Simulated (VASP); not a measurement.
All values below come from PBE GGA, VASP's PBE PAW potentials (set 64) (plane waves; VASP 6.6.1).

VASP ran on this input.

### KPOINTS
```
kpoints
0
gamma
 10 10 10
0 0 0
```

File POSCAR:
```
LiH
1
    0.0000000000     1.9991872349     1.9392116179
    1.9991872349     0.0000000000     1.9392116179
    1.9991872349     1.9991872349     0.0000000000
Li H
1 1
Direct
  0.0000000000   0.0000000000   0.0000000000
  0.5000000000   0.5000000000   0.5000000000
```

### INCAR
```
SYSTEM = LiH
PREC = Accurate; ENCUT = 600; LREAL = .False.
LASPH = .True.
EDIFF = 1E-7; NELM = 100; ALGO = Normal
ISMEAR = 0; SIGMA = 0.05
GGA = PE
ISIF = 2
LWAVE = .False.; LCHARG = .False.
```

POTCAR, in this order: Li_sv H (PBE.64 set). Program: vasp_std.

The resulting files:

**OUTCAR**
```
 ion  position               nearest neighbor table
   1  0.000  0.000  0.000-
   2  0.500  0.500  0.500-
  LATTYP: Found a body centered tetragonal cell.
 ALAT       =     2.8272777013
 C/A-ratio  =     1.3717871555
 Subroutine PRICEL returns:
 Original cell was already a primitive cell.
 Subroutine GETGRP returns: Found 16 space group operations
The static configuration has the point symmetry D_4h.
The dynamic configuration has the point symmetry D_4h.
 Subroutine INISYM returns: Found 16 space group operations
 Subroutine IBZKPT returns following result:
 Found    102 irreducible k-points:

 Following reciprocal coordinates:
            Coordinates               Weight
  0.000000  0.000000  0.000000      1.000000
  0.100000 -0.000000  0.000000      8.000000
  0.200000 -0.000000  0.000000      8.000000
  0.300000  0.000000  0.000000      8.000000
  0.400000  0.000000  0.000000      8.000000
  0.500000  0.000000  0.000000      4.000000
  0.100000  0.100000  0.000000      2.000000
  0.200000  0.100000  0.000000      8.000000
  0.300000  0.100000  0.000000      8.000000
  0.400000  0.100000  0.000000      8.000000
  0.500000  0.100000  0.000000      8.000000
 -0.400000  0.100000  0.000000      8.000000
 -0.300000  0.100000  0.000000      8.000000
 -0.200000  0.100000  0.000000      8.000000
 -0.100000  0.100000  0.000000      4.000000
  0.200000  0.200000  0.000000      2.000000
  0.300000  0.200000  0.000000      8.000000
  0.400000  0.200000  0.000000      8.000000
  0.500000  0.200000  0.000000      8.000000
 -0.400000  0.200000  0.000000      8.000000
 -0.300000  0.200000  0.000000      8.000000
 -0.200000  0.200000  0.000000      4.000000
  0.300000  0.300000  0.000000      2.000000
  0.400000  0.300000  0.000000      8.000000
  0.500000  0.300000  0.000000      8.000000
 -0.400000  0.300000  0.000000      8.000000
 -0.300000  0.300000  0.000000      4.000000
  0.400000  0.400000  0.000000      2.000000
  0.500000  0.400000  0.000000      8.000000
 -0.400000  0.400000  0.000000      4.000000
  0.500000  0.500000  0.000000      1.000000
  0.100000  0.000000  0.100000      4.000000
  0.200000  0.000000  0.100000     16.000000
  0.300000  0.000000  0.100000     16.000000
  0.400000  0.000000  0.100000     16.000000
  0.500000  0.000000  0.100000     16.000000
 -0.400000  0.000000  0.100000     16.000000
 -0.300000  0.000000  0.100000     16.000000
 -0.200000  0.000000  0.100000     16.000000
 -0.100000  0.000000  0.100000      8.000000
   k-points           NKPTS =    102   k-points in BZ     NKDIM =    102   number of bands    NBANDS=      6
   number of dos      NEDOS =    301   number of ions     NIONS =      2
   total plane-waves  NPLWV =  13824
   dimension x,y,z NGX =    24 NGY =   24 NGZ =   24
   dimension x,y,z NGXF=    48 NGYF=   48 NGZF=   48
   ions per type =               1   1
   PREC   = accura    normal or accurate (medium, high low for compatibility)
   ISTART =      0    job   : 0-new  1-cont  2-samecut
   ICHARG =      2    charge: 1-file 2-atom 10-const
   ISPIN  =      1    spin polarized calculation?
   LNONCOLLINEAR =      F non collinear calculations
   LSORBIT =      F    spin-orbit coupling
   INIWAV =      1    electr: 0-lowe 1-rand  2-diag
   ENCUT  =  600.0 eV  44.10 Ry    6.64 a.u.   5.56  5.56  5.65*2*pi/ulx,y,z
   NELM   =    100;   NELMIN=  2; NELMDL= -5     # of ELM steps
   EDIFF  = 0.1E-06   stopping-criterion for ELM
   LREAL  =      F    real-space projection
   NLSPLINE    = F    spline interpolate recip. space projectors
...
```

File OSZICAR:
```
       N       E                     dE             d eps       ncg     rms          rms(c)
DAV:   1    -0.775191955337E+00   -0.77519E+00   -0.15707E+03  1230   0.684E+02
DAV:   2    -0.626613221362E+01   -0.54909E+01   -0.53142E+01  1740   0.724E+01
DAV:   3    -0.636730575121E+01   -0.10117E+00   -0.10117E+00  1464   0.927E+00
DAV:   4    -0.636857255710E+01   -0.12668E-02   -0.12668E-02  1656   0.866E-01
DAV:   5    -0.636858884977E+01   -0.16293E-04   -0.16293E-04  1494   0.641E-02    0.291E+00
DAV:   6    -0.618356850061E+01    0.18502E+00   -0.15294E-01  1422   0.182E+00    0.147E+00
DAV:   7    -0.612051614185E+01    0.63052E-01   -0.20592E-01  1602   0.234E+00    0.223E-01
DAV:   8    -0.612237041650E+01   -0.18543E-02   -0.56311E-03  1452   0.671E-01    0.446E-02
DAV:   9    -0.612231186057E+01    0.58556E-04   -0.22344E-04  1776   0.930E-02    0.969E-03
DAV:  10    -0.612230771601E+01    0.41446E-05   -0.64350E-06  1392   0.235E-02    0.258E-03
DAV:  11    -0.612230676706E+01    0.94894E-06   -0.43522E-07  1806   0.546E-03    0.653E-04
DAV:  12    -0.612230536585E+01    0.14012E-05   -0.14045E-08   756   0.150E-03    0.857E-04
DAV:  13    -0.612230603681E+01   -0.67096E-06   -0.18766E-08   612   0.956E-04    0.418E-05
DAV:  14    -0.612230608547E+01   -0.48662E-07   -0.12752E-09   612   0.340E-04
   1 F= -.61223061E+01 E0= -.61223061E+01  d E =-.223156E-31
```

File OUTCAR:
```
------------------------ aborting loop because EDIFF is reached ----------------------------------------
  FORCE on cell =-STRESS in cart. coord.  units (eV):
  Direction    XX          YY          ZZ          XY          YZ          ZX
  --------------------------------------------------------------------------------------
  Total        0.0393579      0.0393579      0.2827637      0.0000000     -0.0000000      0.0000000
  in kB        4.0679970      4.0679970     29.2261800      0.0000000     -0.0000000      0.0000000
  external PRESSURE =      12.4540580 kB  Pullay stress =       0.0000000 kB
  volume of cell :       15.50
      direct lattice vectors                 reciprocal lattice vectors
     0.000000000  1.999187235  1.939211618    -0.250101637  0.250101637  0.257836739
     1.999187235  0.000000000  1.939211618     0.250101637 -0.250101637  0.257836739
     1.999187235  1.999187235  0.000000000     0.250101637  0.250101637 -0.257836739
  FREE ENERGIE OF THE ION-ELECTRON SYSTEM (eV)
  ---------------------------------------------------
  free  energy   TOTEN  =        -6.1223060855 eV

  energy  without entropy=       -6.1223060855  energy(sigma->0) =       -6.12230609
```
(Selected blocks of OUTCAR.)

The compound is LiH in the rock salt structure. This cell was strained or had an atom moved on purpose.
